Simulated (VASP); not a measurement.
Level of theory: PBE GGA, VASP's PBE PAW potentials (set 64) (plane waves; VASP).

A VASP calculation is set up with these files.

**INCAR**
```
LASPH  =  .TRUE.
EDIFFG  =  -0.001   ! ionic stop
LREAL  =  .FALSE.
LMAXMIX  =  4
NELM  =  100
LWAVE  =  .FALSE.
EDIFF  =  1E-8
LCHARG  =  .FALSE.
SIGMA  =  0.1   ! width (eV)
ENCUT  =  400   ! plane-wave cut-off (eV)
NSW  =  30   ! most ionic steps
ISMEAR  =  1   ! Methfessel-Paxton
GGA  =  PE   ! PBE
PREC  =  Accurate
SYSTEM  =  Mo
ISIF  =  2   ! forces and stress, cell fixed
ALGO  =  Normal   ! blocked Davidson
IBRION  =  1   ! quasi-Newton
```

File KPOINTS:
```
Automatic mesh
0
Gamma
14 14 14
0 0 0
```

POSCAR:
```
Mo
1.0
 -1.6109896580   1.6109896580   1.6109896580
  1.6109896580  -1.6109896580   1.6109896580
  1.6109896580   1.6109896580  -1.6109896580
Mo
1
Direct
  0.0000000000   0.0000000000   0.0000000000
```

POTCAR, in this order: Mo_sv (PBE.64 set). Program: vasp_std.

Output of the run:

OSZICAR:
```
       N       E                     dE             d eps       ncg     rms          rms(c)
DAV:   1     0.725599986547E+02    0.72560E+02   -0.73457E+03  2328   0.108E+03
DAV:   2    -0.105081793766E+02   -0.83068E+02   -0.80268E+02  2530   0.298E+02
DAV:   3    -0.116064639541E+02   -0.10983E+01   -0.10913E+01  2700   0.341E+01
DAV:   4    -0.116092959608E+02   -0.28320E-02   -0.28316E-02  2474   0.203E+00
DAV:   5    -0.116093092379E+02   -0.13277E-04   -0.13277E-04  2698   0.136E-01    0.126E+01
DAV:   6    -0.109693125673E+02    0.64000E+00   -0.12030E+00  2474   0.130E+01    0.301E+00
DAV:   7    -0.108898157555E+02    0.79497E-01   -0.20836E-01  2646   0.499E+00    0.108E+00
DAV:   8    -0.108854529265E+02    0.43628E-02   -0.46276E-03  2393   0.924E-01    0.219E-01
DAV:   9    -0.108855294675E+02   -0.76541E-04   -0.11458E-04  2716   0.146E-01    0.779E-02
DAV:  10    -0.108855397465E+02   -0.10279E-04   -0.11616E-05  2429   0.416E-02    0.650E-03
DAV:  11    -0.108855399023E+02   -0.15577E-06   -0.21329E-07  2719   0.512E-03    0.188E-03
DAV:  12    -0.108855397661E+02    0.13616E-06   -0.74423E-09  1611   0.109E-03    0.243E-04
DAV:  13    -0.108855397883E+02   -0.22234E-07   -0.34484E-10  1351   0.232E-04    0.214E-05
DAV:  14    -0.108855397924E+02   -0.40536E-08   -0.25278E-11  1303   0.674E-05
   1 F= -.10885540E+02 E0= -.10885329E+02  d E =-.108855E+02
```

OUTCAR:
```
------------------------ aborting loop because EDIFF is reached ----------------------------------------
  FORCE on cell =-STRESS in cart. coord.  units (eV):
  Direction    XX          YY          ZZ          XY          YZ          ZX
  --------------------------------------------------------------------------------------
  Total       -1.3832607     -1.3832607     -1.3832607      0.0000000      0.0000000      0.0000000
  in kB     -132.5184586   -132.5184586   -132.5184586      0.0000000      0.0000000      0.0000000
  external PRESSURE =    -132.5184586 kB  Pullay stress =       0.0000000 kB
  volume of cell :       16.72
      direct lattice vectors                 reciprocal lattice vectors
    -1.610989658  1.610989658  1.610989658     0.000000000  0.310368225  0.310368225
     1.610989658 -1.610989658  1.610989658     0.310368225  0.000000000  0.310368225
     1.610989658  1.610989658 -1.610989658     0.310368225  0.310368225  0.000000000
 POSITION                                       TOTAL-FORCE (eV/Angst)
 -----------------------------------------------------------------------------------
      0.00000      0.00000      0.00000        -0.000000      0.000000      0.000000
 -----------------------------------------------------------------------------------
    total drift:                                0.000000      0.000000      0.000000
  FREE ENERGIE OF THE ION-ELECTRON SYSTEM (eV)
  ---------------------------------------------------
  free  energy   TOTEN  =       -10.8855397924 eV

  energy  without entropy=      -10.8849078218  energy(sigma->0) =      -10.88532914

 reached required accuracy - stopping structural energy minimisation
```
(Selected blocks of OUTCAR.)

The compound is Mo in the bcc structure. This cell is one point of a volume scan, at 1.06 of the reference volume. The start is the result of an earlier pass.
